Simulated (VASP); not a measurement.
# ScInTeSe (P3m1) in VASP: further runs

The runs below take ScInTeSe through relaxation of cell and atoms, single point, with PBE, r2SCAN.

Program: VASP 6.6.1. These are calculated values, not measurements. Logs are shortened: lines on timing, memory, paths and dates and some standing lists are left out, and cuts for length are marked.

### 1 The crystal as given

The structure is trigonal, space group P3m1 (No. 156). The conventional cell has a = 4.109 Å, b = 4.109 Å, c = 7.926 Å, α = 90.00°, β = 90.00°, γ = 120.00°. Sc (site symmetry 3m) is surrounded by 3 Se at 2.74 Å and 3 Te at 2.96 Å. In (site symmetry 3m) has 3 Te at 3.35 Å and 3 Se at 3.39 Å and 1 Sc at 3.80 Å as nearest neighbours. Around Te (site symmetry 3m) lie 3 Sc at 2.96 Å and 3 In at 3.35 Å. Se (site symmetry 3m) has 3 Sc at 2.74 Å as nearest neighbours.

The cell was built by a generator and needn't be a form met in nature.

### 2 Relaxation of cell and atoms, PBE

File INCAR:

```
ALGO = Normal
EDIFF = 1E-6
EDIFFG = -0.01
ENCUT = 520
GGA = PE
IBRION = 2
ISIF = 3
ISMEAR = 0
KPAR = 4
LASPH = T
LCHARG = F
LREAL = F
LWAVE = F
NELM = 120
NSW = 90
PREC = Accurate
SIGMA = 0.1
```

File KPOINTS:

```
k-points
0
Gamma
  10 10 4
```

File POSCAR:

```
ScInTeSe
1.0
    4.1086592000      0.0000000000      0.0000000000
   -2.0543296000      3.5582032400      0.0000000000
    0.0000000000      0.0000000000      7.9260000000
Sc In Te Se
1 1 1 1
Direct
    0.0000000000      0.0000000000      0.9912944700
    0.0000000000      0.0000000000      0.5119858700
    0.3333333300      0.6666666700      0.2142316400
    0.6666666700      0.3333333300      0.8176886200
```

Potentials or basis: VASP PAW PBE potentials, release 64 (Sc_sv, In_d, Te, Se).

On the command line:

```sh
> cat potpaw_PBE.64/Sc_sv/POTCAR potpaw_PBE.64/In_d/POTCAR potpaw_PBE.64/Te/POTCAR potpaw_PBE.64/Se/POTCAR > POTCAR
> mpirun -np 4 vasp_std > vasp.out
```

OUTCAR:

```text
EDIFF = 1E-6
   EDIFFG = -0.01
   ENCUT = 520
   GGA = PE
   IBRION = 2
   ISIF = 3
   ISMEAR = 0
   LASPH = T
   LREAL = F
   NELM = 120
   NSW = 90
   PREC = Accurate

 ion  position               nearest neighbor table
   1  0.000  0.000  0.991-   4 2.74   4 2.74   4 2.74   3 2.96   3 2.96   3 2.96
   2  0.000  0.000  0.512-   3 3.35   3 3.35   3 3.35   4 3.39   4 3.39   4 3.39
   3  0.333  0.667  0.214-   1 2.96   1 2.96   1 2.96   2 3.35   2 3.35   2 3.35
   4  0.667  0.333  0.818-   1 2.74   1 2.74   1 2.74   2 3.39   2 3.39   2 3.39

  LATTYP: Found a hexagonal cell.
 ALAT       =     4.1086592000
 C/A-ratio  =     1.9290964799

  Lattice vectors:

 A1 = (   4.1086592000,   0.0000000000,   0.0000000000)
 A2 = (  -2.0543296000,   3.5582032400,   0.0000000000)
 A3 = (   0.0000000000,   0.0000000000,   7.9260000000)

Analysis of symmetry for initial positions (statically):
=====================================================================
 Subroutine PRICEL returns:
 Original cell was already a primitive cell.

 Routine SETGRP: Setting up the symmetry group for a
 hexagonal supercell.

 Subroutine GETGRP returns: Found  6 space group operations
 (whereof  6 operations were pure point group operations)
 out of a pool of 24 trial point group operations.

The static configuration has the point symmetry C_3v.

Analysis of symmetry for dynamics (positions and initial velocities):
=====================================================================
 Subroutine PRICEL returns:
 Original cell was already a primitive cell.

 Routine SETGRP: Setting up the symmetry group for a
 hexagonal supercell.

 Subroutine GETGRP returns: Found  6 space group operations
 (whereof  6 operations were pure point group operations)
 out of a pool of 24 trial point group operations.

The dynamic configuration has the point symmetry C_3v.

 Subroutine INISYM returns: Found  6 space group operations
 (whereof  6 operations are pure point group operations),
 and found     1 'primitive' translations

----------------------------------------------------------------------------------------

                                     Primitive cell

  volume of cell :     115.8737

  direct lattice vectors                    reciprocal lattice vectors
     4.108659200  0.000000000  0.000000000     0.243388403  0.140520360  0.000000000
    -2.054329600  3.558203240  0.000000000     0.000000000  0.281040720  0.000000000
     0.000000000  0.000000000  7.926000000     0.000000000  0.000000000  0.126167045

  length of vectors
     4.108659200  4.108659198  7.926000000     0.281040720  0.281040720  0.126167045

  position of ions in fractional coordinates (direct lattice)
     0.000000000  0.000000000  0.991294470
     0.000000000  0.000000000  0.511985870
     0.333333330  0.666666670  0.214231640
     0.666666670  0.333333330  0.817688620

  ion indices of the primitive-cell ions
   primitive index   ion index
                 1           1
                 2           2
                 3           3
                 4           4

----------------------------------------------------------------------------------------

 KPOINTS: k-points

Automatic generation of k-mesh.
 Grid dimensions read from file:
 generate k-points for:   10   10    4

 Generating k-lattice:

  Cartesian coordinates                     Fractional coordinates (reciprocal lattice)
     0.024338840  0.014052036  0.000000000     0.100000000  0.000000000  0.000000000
     0.000000000  0.028104072  0.000000000     0.000000000  0.100000000  0.000000000
     0.000000000  0.000000000  0.031541761     0.000000000  0.000000000  0.250000000

  Length of vectors
     0.028104072  0.028104072  0.031541761

  Shift w.r.t. Gamma in fractional coordinates (k-lattice)
     0.000000000  0.000000000  0.000000000

 Subroutine IBZKPT returns following result:
 ===========================================

 Found     50 irreducible k-points:

 Following reciprocal coordinates:
            Coordinates               Weight
  0.000000  0.000000  0.000000      1.000000
  0.100000 -0.000000  0.000000      6.000000
  0.200000 -0.000000  0.000000      6.000000
  0.300000 -0.000000  0.000000      6.000000
  0.400000 -0.000000  0.000000      6.000000
  0.500000  0.000000  0.000000      3.000000
[... 16 lines left out ...]
  0.000000  0.400000  0.250000      6.000000
  0.500000  0.000000  0.250000      6.000000
 [... further k-points ...]
   k-points           NKPTS =     50   k-points in BZ     NKDIM =     50   number of bands    NBANDS=     22
   number of dos      NEDOS =    301   number of ions     NIONS =      4
   total plane-waves  NPLWV =  61440
   dimension x,y,z NGX =    32 NGY =   32 NGZ =   60
   dimension x,y,z NGXF=    64 NGYF=   64 NGZF=  120
   ions per type =               1   1   1   1
   NGX,Y,Z   is equivalent  to a cutoff of  12.95, 12.95, 12.58 a.u.
   NGXF,Y,Z  is equivalent  to a cutoff of  25.90, 25.90, 25.17 a.u.
 SYSTEM =  unknown system
   PREC   = accura    normal or accurate (medium, high low for compatibility)
   ISTART =      0    job   : 0-new  1-cont  2-samecut
   ICHARG =      2    charge: 1-file 2-atom 10-const
   ISPIN  =      1    spin polarized calculation?
   LNONCOLLINEAR =      F non collinear calculations
   LSORBIT =      F    spin-orbit coupling
   LASPH  =      T    aspherical Exc in radial PAW
   ENCUT  =  520.0 eV  38.22 Ry    6.18 a.u.   7.64  7.64 14.74*2*pi/ulx,y,z
   NELM   =    120;   NELMIN=  2; NELMDL= -5     # of ELM steps
   EDIFF  = 0.1E-05   stopping-criterion for ELM
   LREAL  =      F    real-space projection
   EDIFFG = -.1E-01   stopping-criterion for IOM
   NSW    =     90    number of steps for IOM
   IBRION =      2    ionic relax: 0-MD 1-quasi-New 2-CG
   NFREE  =      1    steps in history (QN), initial steepest desc. (CG)
   ISIF   =      3    stress and relaxation
   ISYM   =      2    0-nonsym 1-usesym 2-fastsym
   POTIM  = 0.5000    time-step for ionic-motion
   TEBEG  =    0.0;   TEEND  =   0.0 temperature during run
   PSTRESS=    0.0 pullay stress
   NELECT =      36.0000    total number of electrons
   NUPDOWN=      -1.0000    fix difference up-down
   EMIN   =  10.00;   EMAX   =-10.00  energy-range for DOS
   EFERMI =   0.00;   METHOD = LEGACY
   ISMEAR =     0;   SIGMA  =   0.10  broadening in eV -4-tet -1-fermi 0-gaus
   EFERMI_NEDOS =   21; number of points for ismear=-14 and -15
   IALGO  =     38    algorithm
   IMIX   =      4    mixing-type and parameters
     AMIX     =   0.40;   BMIX     =  1.00
     AMIX_MAG =   1.60;   BMIX_MAG =  1.00
  volume/ion in A,a.u.               =      28.97       195.49
  Fermi-wavevector in a.u.,A,eV,Ry     =   1.108785  2.095300 16.727060  1.229404
  Thomas-Fermi vector in A             =   2.245317
   LORBIT       =      0    0 simple, 1 ext, 2 COOP (PROOUT), +10 PAW based schemes
   GGA     = PE    functional components
   LHFCALC =     F    Hartree Fock is set to
   AEXX    =    0.0000 exact exchange contribution
   IVDW    =     0    specifies the selected vdW correction
   LEPSILON=     F    determine dielectric tensor
   LRPA    =     F    only Hartree local field effects (RPA)
 conjugate gradient relaxation of ions
 non-spin polarized calculation
 Gauss-broadening in eV      SIGMA  =   0.10
  energy-cutoff  :      520.00
  volume of cell :      115.87
 maximum number of plane-waves:      3174
 NGX is ok and might be reduce to    32
   NGX = 15   NGY = 15   NGZ = 29

--------------------------------------- Ionic step        1  -------------------------------------------

 number of electron      35.9999997 magnetization

 Free energy of the ion-electron system (eV)
  ---------------------------------------------------
  ext. energy  EPLUGINS =         0.00000000
  ---------------------------------------------------
  free energy    TOTEN  =       -19.41873045 eV

  energy without entropy =      -19.41663052  energy(sigma->0) =      -19.41768048

------------------------ aborting loop because EDIFF is reached ----------------------------------------

  FORCE on cell =-STRESS in cart. coord.  units (eV):
  Direction    XX          YY          ZZ          XY          YZ          ZX
  --------------------------------------------------------------------------------------
  -------------------------------------------------------------------------------------
  Total       -0.1319655     -0.1319655      0.5070320      0.0000000      0.0000000      0.0000000
  in kB       -1.8246766     -1.8246766      7.0106938      0.0000000      0.0000000      0.0000000
  external PRESSURE =       1.1204468 kB  Pullay stress =       0.0000000 kB
[... 95 lines left out ...]
  FREE ENERGIE OF THE ION-ELECTRON SYSTEM (eV)
  ---------------------------------------------------
  free  energy   TOTEN  =       -19.4230071163 eV

  energy  without entropy=      -19.4208217350  energy(sigma->0) =      -19.42191443

[... ionic steps 4 to 9 ...]

--------------------------------------- Ionic step       10  -------------------------------------------

 number of electron      35.9999997 magnetization

------------------------ aborting loop because EDIFF is reached ----------------------------------------

  FORCE on cell =-STRESS in cart. coord.  units (eV):
  Direction    XX          YY          ZZ          XY          YZ          ZX
  --------------------------------------------------------------------------------------
  -------------------------------------------------------------------------------------
  Total        0.0461895      0.0461895      0.0761335     -0.0000000      0.0000000      0.0000000
  in kB        0.6358726      0.6358726      1.0480996     -0.0000000      0.0000000      0.0000000
  external PRESSURE =       0.7732816 kB  Pullay stress =       0.0000000 kB
[... 23 lines left out ...]
  energy  without entropy=      -19.4238137747  energy(sigma->0) =      -19.42492054

--------------------------------------- Ionic step       11  -------------------------------------------

 number of electron      35.9999999 magnetization

 E-fermi :   4.8301     XC(G=0):  -9.1827

 val. band max:        4.7055178282   @ k =   0.5000   0.0000   0.5000
 cond. band min:       4.8647993650   @ k =   0.1000  -0.0000   0.5000
 fundamental gap:      0.1592815368
 Fermi energy:         4.8301203211

 k-point     1 :       0.0000    0.0000    0.0000
  band No.  band energies     occupation
      1     -45.6146      2.00000
      2     -24.2300      2.00000
      3     -24.2048      2.00000
      4     -24.2048      2.00000
      5      -9.8111      2.00000
      6      -9.8111      2.00000
[... 574 lines left out ...]
      6      -9.7943      2.00000
[... 14 lines left out ...]
     21       6.5385      0.00000
     22       6.6055      0.00000

 [... further k-points ...]

------------------------ aborting loop because EDIFF is reached ----------------------------------------

  FORCE on cell =-STRESS in cart. coord.  units (eV):
  Direction    XX          YY          ZZ          XY          YZ          ZX
  --------------------------------------------------------------------------------------
  -------------------------------------------------------------------------------------
  Total       -0.1551322     -0.1551322     -0.1571979      0.0000000     -0.0000000      0.0000000
  in kB       -2.1206933     -2.1206933     -2.1489314      0.0000000     -0.0000000      0.0000000
  external PRESSURE =      -2.1301060 kB  Pullay stress =       0.0000000 kB
[... 23 lines left out ...]
  energy  without entropy=      -19.4235257768  energy(sigma->0) =      -19.42460615

--------------------------------------- Ionic step       12  -------------------------------------------

 number of electron      35.9999997 magnetization

 Free energy of the ion-electron system (eV)
  ---------------------------------------------------
  ext. energy  EPLUGINS =         0.00000000
  ---------------------------------------------------
  free energy    TOTEN  =       -19.42608334 eV

  energy without entropy =      -19.42387540  energy(sigma->0) =      -19.42497937

 E-fermi :   4.8732     XC(G=0):  -9.2056

 val. band max:        4.7368807004   @ k =   0.5000   0.0000   0.5000
 cond. band min:       4.9243464542   @ k =   0.1000  -0.0000   0.5000
 fundamental gap:      0.1874657538
 Fermi energy:         4.8732005565

 k-point     1 :       0.0000    0.0000    0.0000
  band No.  band energies     occupation
      1     -45.5516      2.00000
      2     -24.1687      2.00000
      3     -24.1433      2.00000
      4     -24.1433      2.00000
      5      -9.7642      2.00000
      6      -9.7642      2.00000
[... 574 lines left out ...]
      6      -9.7481      2.00000
[... 14 lines left out ...]
     21       6.5958      0.00000
     22       6.6647      0.00000

 [... further k-points ...]

------------------------ aborting loop because EDIFF is reached ----------------------------------------

  FORCE on cell =-STRESS in cart. coord.  units (eV):
  Direction    XX          YY          ZZ          XY          YZ          ZX
  --------------------------------------------------------------------------------------
  -------------------------------------------------------------------------------------
  Total       -0.0194802     -0.0194802      0.0076993      0.0000000      0.0000000      0.0000000
  in kB       -0.2676643     -0.2676643      0.1057910      0.0000000      0.0000000      0.0000000
  external PRESSURE =      -0.1431792 kB  Pullay stress =       0.0000000 kB
[... 19 lines left out ...]
  FREE ENERGIE OF THE ION-ELECTRON SYSTEM (eV)
  ---------------------------------------------------
  free  energy   TOTEN  =       -19.4260833381 eV

  energy  without entropy=      -19.4238754046  energy(sigma->0) =      -19.42497937

 reached required accuracy - stopping structural energy minimisation
```

Run time: 2.1 min. Hardware: 4 MPI ranks of Intel Xeon 6975P-C (Granite Rapids), shared host; peak memory 0.37 GiB.

What came out:

| Quantity | Value |
| --- | --- |
| Free energy | -19.4261 eV |
| Relaxed volume | 29.15 Å³/atom |
| Relaxed cell | a = 4.085 Å, b = 4.085 Å, c = 8.070 Å, α = 90.00°, β = 90.00°, γ = 120.00° |
| Space group after relaxing (to 0.05 Å) | P3m1 (No. 156) |
| Energy gained by relaxing | 1.8 meV/atom |
| Ionic steps | 12 |
| Pressure after relaxing | 0.0 GPa |
| Largest force after relaxing | 0.006 eV/Å |
| Band gap on the k mesh | none (metal or under the smearing width) |

Forces on the atoms (eV/Å):
```
Sc   0.000  0.000  0.000
In   0.000  0.000 -0.005
Te   0.000  0.000  0.006
Se   0.000  0.000 -0.001
```

Step by step:
```tsv
step	energy change (eV)	largest force (eV/Å)	pressure (GPa)	volume (Å³)
1	0.0000	0.0746	0.11	115.87
2	-0.0031	0.0575	-0.07	116.21
3	-0.0043	0.0704	-0.26	116.59
4	-0.0056	0.0587	0.04	115.82
5	-0.0056	0.0570	0.07	115.76
6	-0.0059	0.0446	0.04	115.87
7	-0.0062	0.0442	0.00	116.04
8	-0.0065	0.0338	0.01	116.10
9	-0.0069	0.0235	0.03	116.19
10	-0.0073	0.0179	0.08	116.38
11	-0.0070	0.0261	-0.21	117.20
12	-0.0074	0.0063	-0.01	116.60
```

Final structure:
```cif
data_structure
_symmetry_space_group_name_H-M 'P 1'
_symmetry_Int_Tables_number 1
_cell_length_a 4.0846
_cell_length_b 4.0846
_cell_length_c 8.0702
_cell_angle_alpha 90.000
_cell_angle_beta 90.000
_cell_angle_gamma 120.000
_cell_volume 116.60
loop_
_atom_site_label
_atom_site_type_symbol
_atom_site_fract_x
_atom_site_fract_y
_atom_site_fract_z
_atom_site_occupancy
Sc1 Sc 0.00000 0.00000 0.99179 1
In1 In 0.00000 0.00000 0.50523 1
Te1 Te 0.33333 0.66667 0.21612 1
Se1 Se 0.66667 0.33333 0.82206 1
```

The run has no spin-orbit coupling, so splittings on Te are missing.

(Continued in part 2 of 2.)
